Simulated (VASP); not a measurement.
All values below come from LDA (Ceperley-Alder, Perdew-Zunger), VASP's LDA PAW potentials (set 64) (plane waves; VASP).

The input files of a VASP run:

File POSCAR:
```
MnAs
5.716230
  0.6555859369   0.0000000000   0.0000000000
 -0.3277929684   0.5677540967   0.0000000000
  0.0000000000   0.0000000000   1.0000000000
Mn As
2 2
Cart
  0.0021988352   0.0077691471  -0.0071340000
  0.0092958808   0.0010997397   0.5192440000
  0.3176818665   0.1814530738   0.7444530000
 -0.0013836141   0.3774321361   0.2434370000
```

### INCAR
```
SYSTEM = MnAs
PREC = Accurate
ENCUT = 150
EDIFF = 1E-6
NELM = 100
ALGO = Normal
LREAL = .FALSE.
LASPH = .TRUE.
ISMEAR = -1
SIGMA = 0.1
LMAXMIX = 4
LWAVE = .FALSE.
LCHARG = .FALSE.
ISIF = 2
ISPIN = 2
LORBIT = 11
```

File KPOINTS:
```
Automatic mesh
0
Gamma
5 5 3
0 0 0
```

POTCAR, in this order: Mn_pv As (LDA.64 set). Program: vasp_std. The INCAR's line for the spin-polarised start is left out here.

Output of the run:

OSZICAR:
```
       N       E                     dE             d eps       ncg     rms          rms(c)
DAV:   1     0.122270185923E+03    0.12227E+03   -0.11448E+04  4796   0.555E+02
DAV:   2    -0.157920301858E+02   -0.13806E+03   -0.13221E+03  4660   0.198E+02
DAV:   3    -0.201279607873E+02   -0.43359E+01   -0.42609E+01  4598   0.321E+01
DAV:   4    -0.201683328678E+02   -0.40372E-01   -0.40121E-01  4428   0.275E+00
DAV:   5    -0.201686789319E+02   -0.34606E-03   -0.34595E-03  4334   0.228E-01    0.391E+01
DAV:   6    -0.190629653683E+02    0.11057E+01   -0.11557E+02  4026   0.717E+01    0.330E+01
DAV:   7    -0.858254007875E+01    0.10480E+02   -0.73438E+01  3998   0.456E+01    0.137E+01
DAV:   8    -0.816969094944E+01    0.41285E+00   -0.59379E+00  4212   0.163E+01    0.952E+00
DAV:   9    -0.809712390306E+01    0.72567E-01   -0.40588E+00  4186   0.133E+01    0.920E+00
DAV:  10    -0.774681750724E+01    0.35031E+00   -0.13591E+00  4072   0.769E+00    0.298E+00
DAV:  11    -0.779482864625E+01   -0.48011E-01   -0.35543E-02  4164   0.134E+00    0.178E+00
DAV:  12    -0.781434712387E+01   -0.19518E-01   -0.16547E-02  4282   0.918E-01    0.975E-01
DAV:  13    -0.781530980973E+01   -0.96269E-03   -0.13777E-02  4240   0.749E-01    0.298E-01
DAV:  14    -0.781596994330E+01   -0.66013E-03   -0.92118E-04  4080   0.173E-01    0.148E-01
DAV:  15    -0.781599853829E+01   -0.28595E-04   -0.78111E-05  4160   0.567E-02    0.359E-02
DAV:  16    -0.781600386500E+01   -0.53267E-05   -0.12871E-05  4314   0.245E-02    0.152E-02
DAV:  17    -0.781600488356E+01   -0.10186E-05   -0.36344E-06  3992   0.113E-02    0.576E-03
DAV:  18    -0.781600492878E+01   -0.45225E-07   -0.36439E-07  2124   0.490E-03
   1 F= -.78160049E+01 E0= -.77418113E+01  d E =-.148387E+00  mag=     5.1946
```

### OUTCAR
```
------------------------ aborting loop because EDIFF is reached ----------------------------------------
  FORCE on cell =-STRESS in cart. coord.  units (eV):
  Direction    XX          YY          ZZ          XY          YZ          ZX
  --------------------------------------------------------------------------------------
  Total     -194.8634891   -195.3034944   -199.1818968      0.3930343      0.0997497      0.2589372
  in kB    -4490.7829676  -4500.9232367  -4590.3040836      9.0577849      2.2988115      5.9674115
  external PRESSURE =   -4527.3367627 kB  Pullay stress =       0.0000000 kB
  volume of cell :       69.52
      direct lattice vectors                 reciprocal lattice vectors
     3.747480000  0.000000000  0.000000000     0.266845987  0.154063597  0.000000000
    -1.873740000  3.245413000  0.000000000     0.000000000  0.308127194  0.000000000
     0.000000000  0.000000000  5.716230000     0.000000000  0.000000000  0.174940477
 POSITION                                       TOTAL-FORCE (eV/Angst)
 -----------------------------------------------------------------------------------
      0.01257      0.04441      5.67545        -0.155687     -0.155824     -0.952512
      0.05314      0.00629      2.96812        -0.309055     -0.166628      0.763090
      1.81594      1.03723      4.25546         0.481512      0.293816      0.155278
     -0.00791      2.15749      1.39154        -0.016771      0.028636      0.034145
 -----------------------------------------------------------------------------------
    total drift:                               -0.004837     -0.002943     -0.004517
  FREE ENERGIE OF THE ION-ELECTRON SYSTEM (eV)
  ---------------------------------------------------
  free  energy   TOTEN  =        -7.8160049288 eV

  energy  without entropy=       -7.6676176988  energy(sigma->0) =       -7.74181131

 total charge

# of ion       s       p       d       tot
------------------------------------------
    1        0.270   6.469   5.648  12.387
    2        0.271   6.468   5.656  12.396
    3        1.257   1.493   0.060   2.811
    4        1.266   1.460   0.044   2.771
--------------------------------------------------
tot          3.064  15.891  11.409  30.364

 magnetization (x)

# of ion       s       p       d       tot
------------------------------------------
    1        0.029   0.006   2.738   2.772
    2        0.027   0.006   2.701   2.734
    3        0.004  -0.123   0.010  -0.108
    4        0.007  -0.118   0.006  -0.106
--------------------------------------------------
tot          0.067  -0.230   5.455   5.292
```
(Selected blocks of OUTCAR.)

The cut-off of 150 eV, half the base run's 300 eV, is far too low for Mn_pv with its 3p electrons. The SCF loop converged, but the total energy, forces and moments aren't converged in the basis. The huge negative pressure is mostly a Pulay error, not a property of MnAs, and would pull relaxed volumes low. The run has a spin-polarised start. Other spin orders were not tried in this run.

The structure comes from a computed database's MnAs entry; how it stands against other phases isn't given here. The cell was not relaxed at this level, atoms are displaced from their ideal sites. The k-mesh is coarse (spacing up to 0.39 per Å, 2π included), so the numbers may not be converged in it. The run is one of a series of settings (ENCUT = 150 against the base run), some of them coarse on purpose.
